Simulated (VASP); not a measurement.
# ZrIr4 (I4/mmm) in VASP: reference runs

Reference runs on ZrIr4: the cell as given.

Program: VASP 6.6.1. These are calculated values, not measurements. Logs are shortened: lines on timing, memory, paths and dates and some standing lists are left out, and cuts for length are marked.

## Step 1: The structure

Symmetry: I4/mmm, No. 139, tetragonal system. The conventional cell has a = 3.959 Å, b = 3.959 Å, c = 9.552 Å, α = 90.00°, β = 90.00°, γ = 90.00°. Zr (site symmetry 4/mmm) has 16 Ir at 3.01 to 3.10 Å as nearest neighbours. Ir (site symmetry -4m2) has 4 Ir at 2.35 Å as nearest neighbours. Ir (site symmetry 4mm) has 5 Ir at 2.24 to 2.35 Å as nearest neighbours.

The cell was built by a generator and needn't be a form met in nature.

## Step 2: Single point, PBE

INCAR

```
SYSTEM = ZrIr4
PREC = Accurate ; ENCUT = 520
EDIFF = 1E-7 ; ISMEAR = -1
SIGMA = 0.05 ; LREAL = .FALSE.
LASPH = .TRUE. ; NELM = 100
ALGO = Normal ; ISIF = 2
LWAVE = .FALSE. ; LCHARG = .FALSE.
GGA = PE ; NBANDS = 32
```

KPOINTS

```
Automatic mesh
0
G
  9 9 9
  0 0 0
```

POSCAR

```
ZrIr4
1.0
   -1.9796120000      1.9796120000      4.7761018700
    1.9796120000     -1.9796120000      4.7761018700
    1.9796120000      1.9796120000     -4.7761018700
Zr Ir
1 4
Direct
    0.0000000000      0.0000000000      0.0000000000
    0.7500000000      0.2500000000      0.5000000000
    0.2500000000      0.7500000000      0.5000000000
    0.3829900000      0.3829900000      0.0000000000
    0.6170100000      0.6170100000      0.0000000000
```

Potentials or basis: VASP PAW PBE potentials, release 64 (Zr_sv, Ir).

Launch:

```console
$ cat potpaw_PBE.64/Zr_sv/POTCAR potpaw_PBE.64/Ir/POTCAR > POTCAR
$ mpirun -np 1 vasp_std > vasp.out
```

OUTCAR:

```text
SYSTEM = ZrIr4
   PREC = Accurate
   ENCUT = 520
   EDIFF = 1E-7
   ISMEAR = -1
   LREAL = .FALSE.
   LASPH = .TRUE.
   NELM = 100
   ISIF = 2
   GGA = PE

 ion  position               nearest neighbor table
   1  0.000  0.000  0.000-   5 3.01   5 3.01   5 3.01   4 3.01   5 3.01   4 3.01   4 3.01   4 3.01
                             2 3.10   3 3.10   2 3.10   3 3.10   2 3.10   2 3.10   3 3.10   3 3.10
   2  0.750  0.250  0.500-   4 2.35   5 2.35   4 2.35   5 2.35   3 2.80   3 2.80   3 2.80   3 2.80
                             1 3.10   1 3.10   1 3.10   1 3.10
   3  0.250  0.750  0.500-   4 2.35   5 2.35   4 2.35   5 2.35   2 2.80   2 2.80   2 2.80   2 2.80
                             1 3.10   1 3.10   1 3.10   1 3.10
   4  0.383  0.383  0.000-   5 2.24   3 2.35   2 2.35   3 2.35   2 2.35   1 3.01   1 3.01   1 3.01
                             1 3.01
   5  0.617  0.617  0.000-   4 2.24   2 2.35   3 2.35   2 2.35   3 2.35   1 3.01   1 3.01   1 3.01
                             1 3.01

  LATTYP: Found a body centered tetragonal cell.
 ALAT       =     3.9592240000
 C/A-ratio  =     2.4126454426

  Lattice vectors:

 A1 = (  -1.9796120000,   1.9796120000,   4.7761018700)
 A2 = (   1.9796120000,  -1.9796120000,   4.7761018700)
 A3 = (   1.9796120000,   1.9796120000,  -4.7761018700)

Analysis of symmetry for initial positions (statically):
=====================================================================
 Subroutine PRICEL returns:
 Original cell was already a primitive cell.

 Routine SETGRP: Setting up the symmetry group for a
 body centered tetragonal supercell.

 Subroutine GETGRP returns: Found 16 space group operations
 (whereof 16 operations were pure point group operations)
 out of a pool of 16 trial point group operations.

The static configuration has the point symmetry D_4h.

Analysis of symmetry for dynamics (positions and initial velocities):
=====================================================================
 Subroutine PRICEL returns:
 Original cell was already a primitive cell.

 Routine SETGRP: Setting up the symmetry group for a
 body centered tetragonal supercell.

 Subroutine GETGRP returns: Found 16 space group operations
 (whereof 16 operations were pure point group operations)
 out of a pool of 16 trial point group operations.

The dynamic configuration has the point symmetry D_4h.

 Subroutine INISYM returns: Found 16 space group operations
 (whereof 16 operations are pure point group operations),
 and found     1 'primitive' translations

----------------------------------------------------------------------------------------

                                     Primitive cell

  volume of cell :      74.8676

  direct lattice vectors                    reciprocal lattice vectors
    -1.979612000  1.979612000  4.776101870     0.000000000  0.252574747  0.104687884
     1.979612000 -1.979612000  4.776101870     0.252574747  0.000000000  0.104687884
     1.979612000  1.979612000 -4.776101870     0.252574747  0.252574747  0.000000000

  length of vectors
     5.536142738  5.536142738  5.536142738     0.273410965  0.273410965  0.357194633

  position of ions in fractional coordinates (direct lattice)
     0.000000000  0.000000000  0.000000000
     0.750000000  0.250000000  0.500000000
     0.250000000  0.750000000  0.500000000
     0.382990000  0.382990000  0.000000000
     0.617010000  0.617010000  0.000000000

  ion indices of the primitive-cell ions
   primitive index   ion index
                 1           1
                 2           2
                 3           3
                 4           4
                 5           5

----------------------------------------------------------------------------------------

 KPOINTS: Automatic mesh

Automatic generation of k-mesh.
 Grid dimensions read from file:
 generate k-points for:    9    9    9

 Generating k-lattice:

  Cartesian coordinates                     Fractional coordinates (reciprocal lattice)
     0.000000000  0.028063861  0.011631987     0.111111111  0.000000000 -0.000000000
     0.028063861  0.000000000  0.011631987     0.000000000  0.111111111 -0.000000000
     0.028063861  0.028063861  0.000000000     0.000000000  0.000000000  0.111111111

  Length of vectors
     0.030378996  0.030378996  0.039688293

  Shift w.r.t. Gamma in fractional coordinates (k-lattice)
     0.000000000  0.000000000  0.000000000

 Subroutine IBZKPT returns following result:
 ===========================================

 Found     75 irreducible k-points:

 Following reciprocal coordinates:
            Coordinates               Weight
  0.000000  0.000000  0.000000      1.000000
  0.111111  0.000000 -0.000000      8.000000
  0.222222 -0.000000  0.000000      8.000000
  0.333333  0.000000  0.000000      8.000000
  0.444444 -0.000000  0.000000      8.000000
  0.111111  0.111111 -0.000000      8.000000
[... 16 lines left out ...]
 -0.333333  0.333333  0.000000      4.000000
  0.444444  0.444444  0.000000      8.000000
 [... further k-points ...]
   k-points           NKPTS =     75   k-points in BZ     NKDIM =     75   number of bands    NBANDS=     32
   number of dos      NEDOS =    301   number of ions     NIONS =      5
   total plane-waves  NPLWV =  74088
   dimension x,y,z NGX =    42 NGY =   42 NGZ =   42
   dimension x,y,z NGXF=    84 NGYF=   84 NGZF=   84
   ions per type =               1   4
   NGX,Y,Z   is equivalent  to a cutoff of  12.61, 12.61, 12.61 a.u.
   NGXF,Y,Z  is equivalent  to a cutoff of  25.22, 25.22, 25.22 a.u.
 SYSTEM =  ZrIr4
   PREC   = accura    normal or accurate (medium, high low for compatibility)
   ISTART =      0    job   : 0-new  1-cont  2-samecut
   ICHARG =      2    charge: 1-file 2-atom 10-const
   ISPIN  =      1    spin polarized calculation?
   LNONCOLLINEAR =      F non collinear calculations
   LSORBIT =      F    spin-orbit coupling
   LASPH  =      T    aspherical Exc in radial PAW
   ENCUT  =  520.0 eV  38.22 Ry    6.18 a.u.  10.29 10.29 10.29*2*pi/ulx,y,z
   NELM   =    100;   NELMIN=  2; NELMDL= -5     # of ELM steps
   EDIFF  = 0.1E-06   stopping-criterion for ELM
   LREAL  =      F    real-space projection
   EDIFFG = 0.1E-05   stopping-criterion for IOM
   NSW    =      0    number of steps for IOM
   IBRION =     -1    ionic relax: 0-MD 1-quasi-New 2-CG
   NFREE  =      0    steps in history (QN), initial steepest desc. (CG)
   ISIF   =      2    stress and relaxation
   ISYM   =      2    0-nonsym 1-usesym 2-fastsym
   POTIM  = 0.5000    time-step for ionic-motion
   TEBEG  =    0.0;   TEEND  =   0.0 temperature during run
   PSTRESS=    0.0 pullay stress
   NELECT =      48.0000    total number of electrons
   NUPDOWN=      -1.0000    fix difference up-down
   EMIN   =  10.00;   EMAX   =-10.00  energy-range for DOS
   EFERMI =   0.00;   METHOD = LEGACY
   ISMEAR =    -1;   SIGMA  =   0.05  broadening in eV -4-tet -1-fermi 0-gaus
   EFERMI_NEDOS =   21; number of points for ismear=-14 and -15
   IALGO  =     38    algorithm
   IMIX   =      4    mixing-type and parameters
     AMIX     =   0.40;   BMIX     =  1.00
     AMIX_MAG =   1.60;   BMIX_MAG =  1.00
  volume/ion in A,a.u.               =      14.97       101.05
  Fermi-wavevector in a.u.,A,eV,Ry     =   1.411640  2.667613 27.112709  1.992728
  Thomas-Fermi vector in A             =   2.533471
   LORBIT       =      0    0 simple, 1 ext, 2 COOP (PROOUT), +10 PAW based schemes
   GGA     = PE    functional components
[... 5 lines left out ...]
 non-spin polarized calculation
  energy-cutoff  :      520.00
  volume of cell :       74.87
 maximum number of plane-waves:      2049
 NGX is ok and might be reduce to    42
   NGX = 21   NGY = 21   NGZ = 21

 number of electron      48.0000001 magnetization

 Free energy of the ion-electron system (eV)
  ---------------------------------------------------
  ext. energy  EPLUGINS =         0.00000000
  ---------------------------------------------------
  free energy    TOTEN  =       -40.67706349 eV

  energy without entropy =      -40.64261168  energy(sigma->0) =      -40.65983759

 E-fermi :  11.1733     XC(G=0): -13.4133

 val. band max:       11.1709884694   @ k =  -0.2222  -0.4444   0.2222
 cond. band min:      11.1757585797   @ k =  -0.2222   0.3333   0.1111
 fundamental gap:      0.0047701103
 Fermi energy:        11.1733194209

 k-point     1 :       0.0000    0.0000    0.0000
  band No.  band energies     occupation
      1     -38.1432      2.00000
      2     -16.1867      2.00000
      3     -16.1615      2.00000
      4     -16.1615      2.00000
      5       0.4490      2.00000
      6       3.0851      2.00000
[... 24 lines left out ...]
     31      15.3406      0.00000
     32      16.5966      0.00000

 k-point     2 :       0.1111    0.0000   -0.0000
  band No.  band energies     occupation
      1     -38.1428      2.00000
      2     -16.1861      2.00000
      3     -16.1707      2.00000
      4     -16.1616      2.00000
      5       0.6392      2.00000
      6       3.1948      2.00000
[... 24 lines left out ...]
     31      15.0332      0.00000
     32      16.7655      0.00000

 k-point     3 :       0.2222   -0.0000    0.0000
  band No.  band energies     occupation
      1     -38.1417      2.00000
      2     -16.1940      2.00000
      3     -16.1843      2.00000
      4     -16.1620      2.00000
      5       1.1773      2.00000
      6       3.4483      2.00000
[... 24 lines left out ...]
     31      14.4621      0.00000
     32      16.1371      0.00000

 k-point     4 :       0.3333    0.0000    0.0000
  band No.  band energies     occupation
      1     -38.1404      2.00000
      2     -16.2197      2.00000
      3     -16.1823      2.00000
      4     -16.1624      2.00000
      5       1.9613      2.00000
      6       3.5985      2.00000
[... 654 lines left out ...]
     31      13.7923      0.00000
     32      14.9574      0.00000

 k-point    23 :      -0.3333    0.3333    0.0000
  band No.  band energies     occupation
      1     -38.1384      2.00000
      2     -16.2164      2.00000
      3     -16.2062      2.00000
      4     -16.1796      2.00000
      5       2.2610      2.00000
      6       3.7419      2.00000
[... 24 lines left out ...]
     31      14.2678      0.00000
     32      16.1634      0.00000

 k-point    24 :       0.4444    0.4444    0.0000
  band No.  band energies     occupation
      1     -38.1372      2.00000
      2     -16.2233      2.00000
      3     -16.2200      2.00000
      4     -16.1797      2.00000
      5       2.7691      2.00000
      6       3.1140      2.00000
[... 24 lines left out ...]
     31      13.0572      0.00000
     32      14.1215      0.00000

 [... further k-points ...]
[... 5 lines left out ...]
  --------------------------------------------------------------------------------------
  -------------------------------------------------------------------------------------
  Total       30.4108412     30.4108412     36.6569108      0.0000000     -0.0000000      0.0000000
  in kB      650.7966189    650.7966189    784.4634562      0.0000000     -0.0000000      0.0000000
  external PRESSURE =     695.3522313 kB  Pullay stress =       0.0000000 kB

 VOLUME and BASIS-vectors are now :
 -----------------------------------------------------------------------------
  energy-cutoff  :      520.00
  volume of cell :       74.87
      direct lattice vectors                 reciprocal lattice vectors
    -1.979612000  1.979612000  4.776101870     0.000000000  0.252574747  0.104687884
     1.979612000 -1.979612000  4.776101870     0.252574747  0.000000000  0.104687884
     1.979612000  1.979612000 -4.776101870     0.252574747  0.252574747  0.000000000

 POSITION                                       TOTAL-FORCE (eV/Angst)
 -----------------------------------------------------------------------------------
      0.00000      0.00000      0.00000         0.000000      0.000000     -0.000000
     -0.00000      1.97961      2.38805         0.000000      0.000000     -0.000000
      1.97961     -0.00000      2.38805         0.000000      0.000000     -0.000000
      0.00000      0.00000      3.65840        -0.000000     -0.000000      4.383045
      0.00000      0.00000      5.89381        -0.000000     -0.000000     -4.383045
 -----------------------------------------------------------------------------------
    total drift:                               -0.000000     -0.000000      0.000000

  FREE ENERGIE OF THE ION-ELECTRON SYSTEM (eV)
  ---------------------------------------------------
  free  energy   TOTEN  =       -40.6770634909 eV

  energy  without entropy=      -40.6426116821  energy(sigma->0) =      -40.65983759
```

Wall time 3.5 min (1 thread of Intel Xeon Platinum 8488C (Sapphire Rapids), shared host); peak memory 0.36 GiB.

What came out:

```yaml
Free_energy: -40.6771 eV
Pressure: 69.5 GPa
Largest_force: 4.383 eV/Å
Band_gap_on_the_k_mesh: none (metal or under the smearing width)
```

Forces on the atoms (eV/Å):
```
Zr   0.000  0.000  0.000
Ir   0.000  0.000  0.000
Ir   0.000  0.000  0.000
Ir   0.000  0.000  4.383
Ir   0.000  0.000 -4.383
```

Caveat: the pressure on the cell as given is tens of GPa; forces of over 1 eV/Å show positions far from the minimum, so gaps and moduli don't describe the material at rest. Spin-orbit coupling is left out, which matters for the levels of Ir.
